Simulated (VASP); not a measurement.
VASP runs on LaSi$_{3}$Ir (space group I4mm) share one base input (PBEsol GGA, plane waves, VASP's PBE PAW potentials (set 64)) and change the settings named in each case.

POSCAR:
```
LaSi3Ir
1
   -2.1679220000     2.1679220000     4.9928000000
    2.1679220000    -2.1679220000     4.9928000000
    2.1679220000     2.1679220000    -4.9928000000
La Si Ir
1 3 1
Direct
  0.0014600000   0.0014600000   0.0000000000
  0.2378500000   0.7378500000   0.5000000000
  0.7378500000   0.2378500000   0.5000000000
  0.5874600000   0.5874600000   0.0000000000
  0.3458800000   0.3458800000   0.0000000000
```

**KPOINTS**
```
kpoints
0
G
9 9 9
```

### INCAR
```
SYSTEM=LaSi3Ir
PREC=Accurate; ENCUT=300; LREAL=.FALSE.
LASPH=.TRUE.
EDIFF=1E-6; NELM=100; ALGO=Normal
LMAXMIX=6
ISMEAR=0; SIGMA=0.1
GGA=PS
ISIF=2
LWAVE=.FALSE.; LCHARG=.FALSE.
```

POTCAR, in this order: La Si Ir (PBE.64 set). Program: vasp_std.

```tsv
change	E(σ→0) (eV/atom)	pressure (GPa)	largest force (eV/Å)	−TS (eV)
base run	-7.3773	-7.10	0.208	-0.0070
GGA removed, POTCAR La Si Ir (LDA.64 set)	-7.6339	___	___	___
GGA_COMPAT = .FALSE., LNONCOLLINEAR = .TRUE., LSORBIT = .TRUE., MAGMOM = 0.0 0.0 0.0 0.0 0.0 0.0 0.0 0.0 0.0 0.0 0.0 0.0 0.0 0.0 0.0, program vasp_ncl	-7.5071	___	___	___
KPOINTS 1×1×1 Γ-centred mesh	-6.6912	-6.79	2.763	-0.1128
```

Q: Fill in the missing entries.

A: 
- GGA_COMPAT = .FALSE., LNONCOLLINEAR = .TRUE., LSORBIT = .TRUE., MAGMOM = 0.0 0.0 0.0 0.0 0.0 0.0 0.0 0.0 0.0 0.0 0.0 0.0 0.0 0.0 0.0, program vasp_ncl, pressure (GPa): -7.13
- GGA_COMPAT = .FALSE., LNONCOLLINEAR = .TRUE., LSORBIT = .TRUE., MAGMOM = 0.0 0.0 0.0 0.0 0.0 0.0 0.0 0.0 0.0 0.0 0.0 0.0 0.0 0.0 0.0, program vasp_ncl, largest force (eV/Å): 0.201
- GGA_COMPAT = .FALSE., LNONCOLLINEAR = .TRUE., LSORBIT = .TRUE., MAGMOM = 0.0 0.0 0.0 0.0 0.0 0.0 0.0 0.0 0.0 0.0 0.0 0.0 0.0 0.0 0.0, program vasp_ncl, −TS (eV): -0.0075
- GGA removed, POTCAR La Si Ir (LDA.64 set), pressure (GPa): -9.13
- GGA removed, POTCAR La Si Ir (LDA.64 set), largest force (eV/Å): 0.272
- GGA removed, POTCAR La Si Ir (LDA.64 set), −TS (eV): -0.0073

Energies of different potentials or functionals have different zeros.  Unless said otherwise, spin-orbit coupling is left out, though it shifts the bands of the heavy elements here. At 300 eV the pressure can carry a Pulay error.

Left out are runs that ran out of time, are held back, or changed the cell or the kind of run, fixed moments of cells without a moment, rows past the twelfth, gaps on odd meshes, pressures of charged cells and columns that move by less than the noise.

The structure comes from a computed database's LaSi3Ir entry (I4mm); how it stands against other phases isn't given here. The cell was not relaxed at this level, forces remain on its atoms, its lattice was scaled by up to 2.5 %.
